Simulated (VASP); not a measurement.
## A VASP study of Na2Sb (LDA): structure first, properties next

Aim: relax Na2Sb, then compute properties on the relaxed cell. The steps: rough relaxation of the start cell, relaxing cell and atoms (LDA), second relaxation, single point with fields (LDA), bands along the symmetry lines (LDA), density of states (LDA), band structure (LDA + SOC), volume scan with LDA and fit for LDA. The cell is generated by rule, not measured, and may not be a known phase.

Calculated with VASP 6.6.1; LDA; plane waves and PAW (Na_pv, Sb), in the first sound run; inputs show where later runs differ.

## 1. The starting structure

Before any relaxation, the start is as follows. It takes space group P4/mmm (No. 123, tetragonal). Conventional cell: a = 3.286 Å, b = 3.286 Å, c = 4.642 Å, α = 90.00°, β = 90.00°, γ = 90.00°. Nearest to Na lie 4 Na at 2.32 Å and 4 Sb at 2.84 Å. Nearest to Sb lie 8 Na at 2.84 Å. Farther neighbours are not listed.

Structure file:

```xyz
3
Lattice="3.2864 0.0000 0.0000 0.0000 3.2864 0.0000 0.0000 0.0000 4.6420" Properties=species:S:1:pos:R:3 pbc="T T T"
Na    1.6432    0.0000    2.3210
Na    0.0000    1.6432    2.3210
Sb    0.0000    0.0000    0.0000
```

## 2. Rough relaxation of the start cell

The start is only an estimate, so a cheap relaxation brings it near a minimum before any careful run. LDA, the lowest rung, knows the local density alone.

Contents of INCAR:

```
SYSTEM = Na2Sb
PREC = Normal
ENCUT = 400
EDIFF = 1E-05
NELM = 60
ISMEAR = 1
SIGMA = 0.2
LREAL = .FALSE.
ALGO = Fast
GGA = CA
NBANDS = 15
LORBIT = 11
LWAVE = .FALSE.
LCHARG = .FALSE.
IBRION = 2
NSW = 40
ISIF = 3
EDIFFG = -0.04
```

Contents of POSCAR:

```
Na2Sb
1.0
    3.2864363100      0.0000000000      0.0000000000
    0.0000000000      3.2864363100      0.0000000000
    0.0000000000      0.0000000000      4.6420225200
Na Sb
2 1
Direct
    0.5000000000      0.0000000000      0.5000000000
    0.0000000000      0.5000000000      0.5000000000
    0.0000000000      0.0000000000      0.0000000000
```

Contents of KPOINTS:

```
Automatic mesh
0
Gamma
5 5 4
0 0 0
```

PAW data sets: Na_pv and Sb (LDA family, release 64).

Command:

```console
> mpirun -np 1 vasp_std
```

The log of the run:

```text
[banner, memory and clock lines left out]
running    1 mpi-ranks, on    1 nodes
 distrk:  each k-point on    1 cores,    1 groups
 distr:  one band on    1 cores,    1 groups

 POSCAR found type information on POSCAR NaSb
 POSCAR found :  2 types and       3 ions
 LDA part: xc-table for (Slater(with rela. corr.)+CA(PZ))
 , standard interpolation
 POSCAR, INCAR and KPOINTS ok, starting setup
 FFT: planning ... GRIDC
 FFT: planning ... GRID_SOFT
 FFT: planning ... GRID
 WAVECAR not read
 entering main loop
       N       E                     dE             d eps       ncg     rms          rms(c)
DAV:   1     0.126867307161E+03    0.12687E+03   -0.87120E+03   548   0.116E+03
DAV:   2    -0.330543370853E+00   -0.12720E+03   -0.12557E+03   603   0.320E+02
DAV:   3    -0.560476295310E+01   -0.52742E+01   -0.52194E+01   680   0.735E+01
DAV:   4    -0.567366837141E+01   -0.68905E-01   -0.68898E-01   666   0.905E+00
DAV:   5    -0.567571146072E+01   -0.20431E-02   -0.20430E-02   716   0.139E+00    0.341E+00
RMM:   6    -0.539971764400E+01    0.27599E+00   -0.16064E-01   543   0.250E+00    0.197E+00
RMM:   7    -0.533715562481E+01    0.62562E-01   -0.85224E-02   540   0.167E+00    0.806E-01
RMM:   8    -0.533018321705E+01    0.69724E-02   -0.23151E-02   547   0.127E+00    0.192E-01
RMM:   9    -0.532811098565E+01    0.20722E-02   -0.69706E-03   567   0.726E-01    0.666E-02
RMM:  10    -0.532795752885E+01    0.15346E-03   -0.13059E-03   616   0.364E-01    0.321E-02
RMM:  11    -0.532796263327E+01   -0.51044E-05   -0.24534E-04   579   0.143E-01    0.728E-03
RMM:  12    -0.532796650292E+01   -0.38696E-05   -0.61755E-05   506   0.923E-02
   1 F= -.53279665E+01 E0= -.53246843E+01  d E =-.532797E+01
 curvature:   0.00 expect dE= 0.000E+00 dE for cont linesearch  0.000E+00
 trial: gam= 0.00000 g(F)=  0.000E+00 g(S)=  0.429E+01 ort = 0.000E+00 (trialstep = 0.100E+01)
 search vector abs. value=  0.429E+01
 bond charge predicted
       N       E                     dE             d eps       ncg     rms          rms(c)
DAV:   1    -0.203340201007E+02   -0.15006E+02   -0.50011E+02   652   0.481E+02    0.215E+01
RMM:   2    -0.111761092654E+02    0.91579E+01   -0.13906E+01   553   0.491E+01    0.113E+01
RMM:   3    -0.759912636124E+01    0.35770E+01   -0.65392E+00   548   0.350E+01    0.101E+00
RMM:   4    -0.756667276504E+01    0.32454E-01   -0.61485E-01   564   0.881E+00    0.104E+00
RMM:   5    -0.747433379505E+01    0.92339E-01   -0.11977E-01   569   0.447E+00    0.413E-01
RMM:   6    -0.740255682851E+01    0.71777E-01   -0.15170E-01   566   0.496E+00    0.280E-01
RMM:   7    -0.739704270596E+01    0.55141E-02   -0.17992E-02   577   0.152E+00    0.985E-02
RMM:   8    -0.739738976401E+01   -0.34706E-03   -0.33254E-03   580   0.672E-01    0.860E-02
RMM:   9    -0.739728224753E+01    0.10752E-03   -0.88376E-04   545   0.338E-01    0.127E-02
RMM:  10    -0.739726424799E+01    0.18000E-04   -0.29542E-04   578   0.245E-01    0.884E-03
RMM:  11    -0.739727247249E+01   -0.82245E-05   -0.91256E-05   506   0.103E-01
   2 F= -.73972725E+01 E0= -.73942703E+01  d E =-.206931E+01
[... from here on, the cycles between the ionic steps are left out ...]
   3 F= -.74586025E+01 E0= -.74560341E+01  d E =-.213064E+01
   4 F= -.74224848E+01 E0= -.74208946E+01  d E =-.209452E+01
   5 F= -.74692475E+01 E0= -.74670402E+01  d E =-.214128E+01
   6 F= -.77704625E+01 E0= -.77694756E+01  d E =-.301215E+00
   7 F= -.78724324E+01 E0= -.78725905E+01  d E =-.403185E+00
   8 F= -.79301788E+01 E0= -.79294882E+01  d E =-.460931E+00
   9 F= -.72488451E+01 E0= -.72469101E+01  d E =0.220402E+00
  10 F= -.79674123E+01 E0= -.79672060E+01  d E =-.498165E+00
  11 F= -.79646055E+01 E0= -.79634193E+01  d E =-.495358E+00
  12 F= -.79822943E+01 E0= -.79819245E+01  d E =-.513047E+00
  13 F= -.79851242E+01 E0= -.79846870E+01  d E =-.282992E-02
  14 F= -.80054117E+01 E0= -.80050139E+01  d E =-.231174E-01
  15 F= -.80054128E+01 E0= -.80050140E+01  d E =-.231185E-01
  16 F= -.80054217E+01 E0= -.80050235E+01  d E =-.231274E-01
 curvature:  -0.06 expect dE=-0.822E-04 dE for cont linesearch -0.255E-05
 ZBRENT: accuracy reached
 trial: gam= 0.02192 g(F)=  0.657E-62 g(S)=  0.146E-02 ort = 0.159E-02 (trialstep = 0.144E+01)
 search vector abs. value=  0.156E-02
 bond charge predicted
       N       E                     dE             d eps       ncg     rms          rms(c)
DAV:   1    -0.800939307099E+01   -0.39709E-02   -0.16051E-01   610   0.407E+00    0.385E-01
RMM:   2    -0.800775044087E+01    0.16426E-02   -0.27961E-03   545   0.520E-01    0.232E-01
RMM:   3    -0.800673899991E+01    0.10114E-02   -0.65935E-04   540   0.215E-01    0.109E-02
RMM:   4    -0.800674376662E+01   -0.47667E-05   -0.66469E-05   499   0.827E-02
  17 F= -.80067438E+01 E0= -.80063096E+01  d E =-.132208E-02
 trial-energy change:   -0.001322  1 .order   -0.001343   -0.002158   -0.000529
 step:   1.9097(harm=  1.9097)  dis= 0.00000  next Energy=    -8.006851 (dE=-0.143E-02)
 reached required accuracy - stopping structural energy minimisation
```

It took 13 s on 1 MPI rank of Intel Xeon 6975P-C (Granite Rapids), shared host; peak memory 0.11 GiB.

The logs omit lines about the potential files and the build; timing stands in the text.

OUTCAR, selected parts (step 2):

```text
ion  position               nearest neighbor table
   1  0.500  0.000  0.500-   2 2.32   2 2.32   2 2.32   2 2.32   3 2.84   3 2.84   3 2.84   3 2.84

  LATTYP: Found a simple tetragonal cell.
 ALAT       =     3.2864363100
 C/A-ratio  =     1.4124790752

 Subroutine GETGRP returns: Found 16 space group operations
 (whereof 16 operations were pure point group operations)

The static configuration has the point symmetry D_4h.

 Found     18 irreducible k-points:

   k-points           NKPTS =     18   k-points in BZ     NKDIM =     18   number of bands    NBANDS=     15

   dimension x,y,z NGX =    16 NGY =   16 NGZ =   24
   dimension x,y,z NGXF=    32 NGYF=   32 NGZF=   48

   ENCUT  =  400.0 eV  29.40 Ry    5.42 a.u.   5.36  5.36  7.57*2*pi/ulx,y,z

   NELECT =      19.0000    total number of electrons

 k-points in reciprocal lattice and weights: Automatic mesh
   0.00000000  0.00000000  0.00000000       0.010
   0.20000000  0.00000000  0.00000000       0.040
   0.40000000  0.00000000  0.00000000       0.040
   0.20000000  0.20000000  0.00000000       0.040
   0.40000000  0.20000000  0.00000000       0.080
   0.40000000  0.40000000  0.00000000       0.040
   0.00000000  0.00000000  0.25000000       0.020
   0.20000000  0.00000000  0.25000000       0.080
   0.40000000  0.00000000  0.25000000       0.080
[...]
0.40000000  0.20000000  0.50000000       0.080
   0.40000000  0.40000000  0.50000000       0.040

 average (electrostatic) potential at core
       1 -45.6553       2 -45.6553       3 -89.7476

 E-fermi :   2.7838

 k-point     1 :       0.0000    0.0000    0.0000
  band No.  band energies     occupation
    ...
      5     -21.2457      2.00000
      6     -21.2306      2.00000
      7      -6.4250      2.00000
      8       2.3909      2.01790
      9       2.3909      2.01790
     10       3.6468     -0.00000
     11       3.8467     -0.00000
     12       6.8740      0.00000
     13       7.1946      0.00000
     14      11.2785      0.00000
    ...

 k-point     2 :       0.2000    0.0000    0.0000
  band No.  band energies     occupation
    ...
      5     -21.2515      2.00000
      6     -21.2335      2.00000
      7      -6.2958      2.00000
      8       1.0681      2.00000
      9       2.5058      2.06427
     10       3.7141     -0.00000
     11       4.8637     -0.00000
     12       7.3275      0.00000
     13       8.0096      0.00000
     14       9.2451      0.00000
    ...

 k-point     3 :       0.4000    0.0000    0.0000
  band No.  band energies     occupation
    ...
      5     -21.2468      2.00000
      6     -21.2388      2.00000
      7      -6.0590      2.00000
      8      -0.1351      2.00000
      9       2.7174      1.52899
     10       3.8319     -0.00000
     11       6.0342     -0.00000
     12       7.3738      0.00000
     13       7.8965      0.00000
     14       8.0500      0.00000
    ...

  Total        0.0417044      0.0417044     -0.0509093      0.0000000      0.0000000      0.0000000
  in kB        0.8426167      0.8426167     -1.0285963      0.0000000      0.0000000      0.0000000
  external PRESSURE =       0.2188790 kB  Pullay stress =       0.0000000 kB

  energy-cutoff  :      400.00
  volume of cell :       79.30
      direct lattice vectors                 reciprocal lattice vectors
     4.492532731 -0.000000000 -0.000000000     0.222591589  0.000000000 -0.000000000
    -0.000000000  4.492532731  0.000000000    -0.000000000  0.222591589 -0.000000000
     0.000000000  0.000000000  3.928981656     0.000000000 -0.000000000  0.254518877

 POSITION                                       TOTAL-FORCE (eV/Angst)
 -----------------------------------------------------------------------------------
      2.24627      4.49253      1.96449        -0.000000     -0.000000      0.000000
      4.49253      2.24627      1.96449         0.000000      0.000000      0.000000
      4.49253      4.49253      0.00000        -0.000000     -0.000000      0.000000
 -----------------------------------------------------------------------------------
    total drift:                                0.000000      0.000000      0.000000

  FREE ENERGIE OF THE ION-ELECTRON SYSTEM (eV)
  ---------------------------------------------------
  free  energy   TOTEN  =        -8.0067437666 eV

  energy  without entropy=       -8.0054411340  energy(sigma->0) =       -8.00630956

 reached required accuracy - stopping structural energy minimisation

 total charge
# of ion       s       p       d       tot
------------------------------------------
    1        0.101   6.011   0.000   6.112
    2        0.101   6.011   0.000   6.112
    3        1.178   1.336   0.006   2.520
--------------------------------------------------
tot          1.379  13.358   0.006  14.743

[... 3 further parts left out ...]
```

CONTCAR:

```
Na2Sb
   1.00000000000000
     4.4925327314060111   -0.0000000000000000   -0.0000000000000000
    -0.0000000000000000    4.4925327314060111    0.0000000000000000
     0.0000000000000000    0.0000000000000000    3.9289816561187751
  Na              Sb
     2     1
Direct
     0.5000000000000000    1.0000000000000000    0.5000000000000000
     1.0000000000000000    0.5000000000000000    0.5000000000000000
     1.0000000000000000    1.0000000000000000    0.0000000000000000
```

This run has no spin polarisation. Its electron count is odd, so without a moment it is a metal by construction. The k-mesh is coarse for a metal. This relaxation is a rough one on cheap settings, only to bring the start near its minimum. After so large a change of volume the plane waves of the start cell no longer fit, so the final stress carries a basis-set error. The run keeps the 16 symmetry operations of its start, so it cannot find a distortion of lower symmetry.

The steps of the relaxation:

| step | energy less that of the first step (eV) | largest force (eV/Å) | pressure (GPa) | volume (Å³) |
| --- | --- | --- | --- | --- |
| 1 | 0.0000 | 0.0000 | 29.38 | 50.14 |
| 2 | -2.0693 | 0.0000 | 1.62 | 75.72 |
| 3 | -2.1306 | 0.0000 | -0.06 | 80.66 |
| 4 | -2.0945 | 0.0000 | -2.91 | 91.15 |
| 5 | -2.1413 | 0.0000 | -0.99 | 84.24 |
| 6 | -2.4425 | 0.0000 | -1.17 | 84.68 |
| 7 | -2.5445 | 0.0000 | -1.31 | 84.62 |
| 8 | -2.6022 | 0.0000 | -1.57 | 83.59 |
| 9 | -1.9209 | 0.0000 | -4.36 | 77.51 |
| 10 | -2.6394 | 0.0000 | -1.94 | 83.20 |
| 11 | -2.6366 | 0.0000 | -2.50 | 81.99 |
| 12 | -2.6543 | 0.0000 | -2.06 | 82.84 |
| 13 | -2.6572 | 0.0000 | 2.08 | 76.30 |
| 14 | -2.6774 | 0.0000 | -0.02 | 79.47 |
| 15 | -2.6774 | 0.0000 | 0.23 | 79.32 |
| 16 | -2.6775 | 0.0000 | 0.01 | 79.40 |
| 17 | -2.6788 | 0.0000 | 0.02 | 79.30 |

| cell as run | before | after | change |
| --- | --- | --- | --- |
| a (Å) | 3.286 | 4.493 | +36.7 % |
| b (Å) | 3.286 | 4.493 | +36.7 % |
| c (Å) | 4.642 | 3.929 | -15.4 % |
| volume (Å³/atom) | 16.71 | 26.43 | +58.2 % |

Final coordinates:

```cif
data_structure
_symmetry_space_group_name_H-M 'P 1'
_symmetry_Int_Tables_number 1
_cell_length_a 4.4925
_cell_length_b 4.4925
_cell_length_c 3.9290
_cell_angle_alpha 90.000
_cell_angle_beta 90.000
_cell_angle_gamma 90.000
_cell_volume 79.30
loop_
_atom_site_label
_atom_site_type_symbol
_atom_site_fract_x
_atom_site_fract_y
_atom_site_fract_z
_atom_site_occupancy
Na1 Na 0.50000 0.00000 0.50000 1
Na2 Na 0.00000 0.50000 0.50000 1
Sb3 Sb 0.00000 0.00000 0.00000 1
```

This step gave:

```
electrons                       : 19
bands                           : 15
irreducible k-points            : 18
symmetry operations             : 16
free energy (TOTEN)             : -8.007 eV
energy at zero smearing         : -8.006 eV
Fermi energy                    : 2.784 eV
pressure                        : 0.02189 GPa
metallic                        : yes
SCF cycles over all ionic steps : 133
```

It ends with forces that vanish by symmetry and a pressure of 0.02 GPa.

[end of part 1 of 5]

[Lines on the potential files, build, host, timing and source positions are cut from VASP's logs without a mark.]

[Logs are printed without paths, hosts, clocks, repeated set-up lines and the standing remarks that a program may print on its own settings, such as how far it seeks lower states.]

[Hosts, paths, dates, database ids (printed as entryN), source tags and the programs' standing remarks are cut or masked in the printed files.]

[A measured line is paired with the nearest computed mode of its activity, which favours agreement.]

[In band tables of VASP the shares of atoms and orbitals are scaled to a sum of 1 inside the atoms' spheres.]
